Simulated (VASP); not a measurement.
# Cs2HgAuBr6 (Fm-3m) in VASP: notebook, part 2 of 2

VASP 6.6.1.

**3. Single point, PBEsol**

File INCAR:

```
SYSTEM = Cs2HgAuBr6
  ALGO = Normal
  EDIFF = 1E-6
  ENCUT = 520
  GGA = PS
  ISIF = 2
  ISMEAR = 1
  LASPH = .TRUE.
  LCHARG = .FALSE.
  LREAL = .FALSE.
  LWAVE = .FALSE.
  NBANDS = 52
  NELM = 80
  PREC = Accurate
  SIGMA = 0.001
```

File KPOINTS:

```
k-points
0
G
  3 3 3
  0 0 0
```

File POSCAR:

```
Cs2HgAuBr6
1.0
    0.0000000000      5.5649420000      5.5649420000
    5.5649420000      0.0000000000      5.5649420000
    5.5649420000      5.5649420000      0.0000000000
Hg Au Cs Br
1 1 2 6
Direct
    0.0000000000      0.0000000000      0.0000000000
    0.5000000000      0.5000000000      0.5000000000
    0.2500000000      0.2500000000      0.2500000000
    0.7500000000      0.7500000000      0.7500000000
    0.2505500000      0.7494500000      0.2505500000
    0.2505500000      0.7494500000      0.7494500000
    0.7494500000      0.2505500000      0.7494500000
    0.7494500000      0.2505500000      0.2505500000
    0.2505500000      0.2505500000      0.7494500000
    0.7494500000      0.7494500000      0.2505500000
```

Potentials or basis: VASP PAW PBE potentials, release 64 (Hg, Au, Cs_sv, Br).

Started as:

```console
> cat potpaw_PBE.64/Hg/POTCAR potpaw_PBE.64/Au/POTCAR potpaw_PBE.64/Cs_sv/POTCAR potpaw_PBE.64/Br/POTCAR > POTCAR
> mpirun -np 1 vasp_std > vasp.out
```

OUTCAR:

```text
SYSTEM = Cs2HgAuBr6
   EDIFF = 1E-6
   ENCUT = 520
   GGA = PS
   ISIF = 2
   ISMEAR = 1
   LASPH = .TRUE.
   LREAL = .FALSE.
   NELM = 80
   PREC = Accurate

 ion  position               nearest neighbor table
   1  0.000  0.000  0.000-   5 2.79   6 2.79   7 2.79   8 2.79   9 2.79  10 2.79
   2  0.500  0.500  0.500-   5 2.78   6 2.78   7 2.78   8 2.78   9 2.78  10 2.78
   3  0.250  0.250  0.250-
   4  0.750  0.750  0.750-
[... 419 lines left out ...]
  Total       -4.0265543     -4.0265543     -4.0265543      0.0000000      0.0000000     -0.0000000
  in kB      -18.7168270    -18.7168270    -18.7168270      0.0000000      0.0000000     -0.0000000
  external PRESSURE =     -18.7168270 kB  Pullay stress =       0.0000000 kB

 VOLUME and BASIS-vectors are now :
 -----------------------------------------------------------------------------
  energy-cutoff  :      520.00
  volume of cell :      344.68
      direct lattice vectors                 reciprocal lattice vectors
     0.000000000  5.564942000  5.564942000    -0.089848196  0.089848196  0.089848196
     5.564942000  0.000000000  5.564942000     0.089848196 -0.089848196  0.089848196
     5.564942000  5.564942000  0.000000000     0.089848196  0.089848196 -0.089848196

 POSITION                                       TOTAL-FORCE (eV/Angst)
 -----------------------------------------------------------------------------------
      0.00000      0.00000      0.00000        -0.000000     -0.000000      0.000000
      5.56494      5.56494      5.56494        -0.000000     -0.000000      0.000000
      2.78247      2.78247      2.78247        -0.000000     -0.000000      0.000000
      8.34741      8.34741      8.34741        -0.000000      0.000000      0.000000
      5.56494      2.78859      5.56494        -0.000000      0.374575      0.000000
      8.34129      5.56494      5.56494        -0.374575     -0.000000      0.000000
      5.56494      8.34129      5.56494        -0.000000     -0.374575      0.000000
      2.78859      5.56494      5.56494         0.374575     -0.000000      0.000000
      5.56494      5.56494      2.78859        -0.000000     -0.000000      0.374575
      5.56494      5.56494      8.34129        -0.000000     -0.000000     -0.374575
 -----------------------------------------------------------------------------------
    total drift:                                0.000000      0.000000     -0.000000

  FREE ENERGIE OF THE ION-ELECTRON SYSTEM (eV)
  ---------------------------------------------------
  free  energy   TOTEN  =       -26.3597226805 eV

  energy  without entropy=      -26.3595982174  energy(sigma->0) =      -26.35968119
```

OSZICAR:

```text
N       E                     dE             d eps       ncg     rms          rms(c)
DAV:   1     0.592214032562E+03    0.59221E+03   -0.35137E+04   416   0.136E+03
DAV:   2     0.261285912051E+02   -0.56609E+03   -0.55062E+03   512   0.259E+02
DAV:   3    -0.275319013781E+02   -0.53660E+02   -0.53272E+02   480   0.856E+01
DAV:   4    -0.284273295839E+02   -0.89543E+00   -0.89235E+00   480   0.121E+01
DAV:   5    -0.284427234985E+02   -0.15394E-01   -0.15386E-01   504   0.147E+00    0.128E+01
DAV:   6    -0.265138756911E+02    0.19288E+01   -0.69995E+00   480   0.165E+01    0.104E+01
DAV:   7    -0.263976266786E+02    0.11625E+00   -0.15352E+00   456   0.590E+00    0.638E+00
DAV:   8    -0.263605776356E+02    0.37049E-01   -0.19210E-01   500   0.212E+00    0.161E+00
DAV:   9    -0.263589804245E+02    0.15972E-02   -0.14774E-02   512   0.593E-01    0.369E-01
DAV:  10    -0.263596436951E+02   -0.66327E-03   -0.21617E-03   464   0.210E-01    0.199E-01
DAV:  11    -0.263596878643E+02   -0.44169E-04   -0.22134E-04   472   0.699E-02    0.643E-02
DAV:  12    -0.263597172018E+02   -0.29338E-04   -0.41340E-05   456   0.310E-02    0.922E-03
DAV:  13    -0.263597222936E+02   -0.50918E-05   -0.64957E-06   472   0.127E-02    0.266E-03
DAV:  14    -0.263597226805E+02   -0.38690E-06   -0.50322E-07   312   0.327E-03
   1 F= -.26359723E+02 E0= -.26359681E+02  d E =-.124463E-03
```

Wall time 84 s (1 thread of Intel Xeon Platinum 8375C at 2.90GHz (Ice Lake), shared host); peak memory 0.53 GiB.

Results:

```yaml
Free_energy: -26.3597 eV
Pressure: -1.9 GPa
Largest_force: 0.375 eV/Å
Band_gap_on_the_k_mesh: zero (an odd number of electrons rules out a gap without spin polarisation)
```

Forces in eV/Å, atoms in the order of the input:
```
Hg   0.000  0.000  0.000
Au   0.000  0.000  0.000
Cs   0.000  0.000  0.000
Cs   0.000  0.000  0.000
Br   0.000  0.375  0.000
Br  -0.375  0.000  0.000
Br   0.000 -0.375  0.000
Br   0.375  0.000  0.000
Br   0.000  0.000  0.375
Br   0.000  0.000 -0.375
```

Caveat: the PAW data sets were made with another functional, which shifts forces and pressure a little; spin-orbit coupling is left out, which moves the levels of the heavy elements; an odd number of electrons without spin polarisation forces a metal; a magnetic or distorted state may lie lower.

**4. Single point, PBEsol+D3(BJ)**

File INCAR:

```
SYSTEM = Cs2HgAuBr6
PREC = Accurate
ENCUT = 520
EDIFF = 1E-7
ISMEAR = -1
SIGMA = 0.1
LREAL = .False.
LASPH = .True.
NELM = 80
ALGO = Normal
ISIF = 2
LWAVE = .False.
LCHARG = .False.
GGA = PS
IVDW = 12
NBANDS = 52
```

File KPOINTS:

```
regular mesh
0
Gamma
  3 3 3
  0 0 0
```

POSCAR is that of step 3.

Started as:

```console
> cat potpaw_PBE.64/Hg/POTCAR potpaw_PBE.64/Au/POTCAR potpaw_PBE.64/Cs_sv/POTCAR potpaw_PBE.64/Br/POTCAR > POTCAR
> mpirun -np 1 vasp_std > vasp.out
```

Wall time 99 s (1 thread of Intel Xeon Platinum 8375C at 2.90GHz (Ice Lake), shared host); peak memory 0.54 GiB.

It converged, with:

| Quantity | Value |
| --- | --- |
| Free energy | -28.8119 eV |
| Pressure | -3.0 GPa |
| Largest force | 0.379 eV/Å |
| Band gap on the k mesh | zero (an odd number of electrons rules out a gap without spin polarisation) |
| Dispersion energy per atom | -0.235 eV |

Forces in eV/Å, atoms in the order of the input:
```
Hg   0.000  0.000  0.000
Au   0.000  0.000  0.000
Cs   0.000  0.000  0.000
Cs   0.000  0.000  0.000
Br   0.000  0.379  0.000
Br  -0.379  0.000  0.000
Br   0.000 -0.379  0.000
Br   0.379  0.000  0.000
Br   0.000  0.000  0.379
Br   0.000  0.000 -0.379
```

Levels at points of the mesh, in eV from the Fermi level:
```tsv
k point	band 38	band 39	band 40	band 41	band 42	band 43	band 44	band 45
(0.00, 0.00, 0.00)	-0.88	-0.81	-0.81	-0.81	0.55	0.55	4.13	4.53
```

Caveat: three body term missing; the PAW data sets were made with another functional, which shifts forces and pressure a little; spin-orbit coupling is left out, which moves the levels of the heavy elements; an odd number of electrons without spin polarisation forces a metal; a magnetic or distorted state may lie lower.

**5. Overview**

```tsv
level	smearing	gap on the mesh (eV)	pressure (GPa)	largest force (eV/Å)
PBEsol	fermi-dirac 0.1 eV	none	-1.9	0.38
PBEsol	methfessel-paxton 0.001 eV	none	-1.9	0.37
PBEsol+D3(BJ)	fermi-dirac 0.1 eV	none	-3.0	0.38
```

Alike in all rows: task single point; potentials or basis VASP PAW PBE potentials, release 64 (Hg, Au, Cs_sv, Br); no spin polarisation; cell as given; k mesh 3 × 3 × 3; cutoff (eV) 520.

The pressure there spans -3.0 GPa (PBEsol+D3(BJ)) to -1.9 GPa (PBEsol); a positive pressure means that this level wants a larger cell, a negative one a smaller.

Caveats: the PAW data sets were made with another functional, which shifts forces and pressure a little; spin-orbit coupling is left out, which moves the levels of the heavy elements; an odd number of electrons without spin polarisation forces a metal; a magnetic or distorted state may lie lower; three body term missing (at least some runs).

Absolute energies hang on the potentials; compare differences alone.
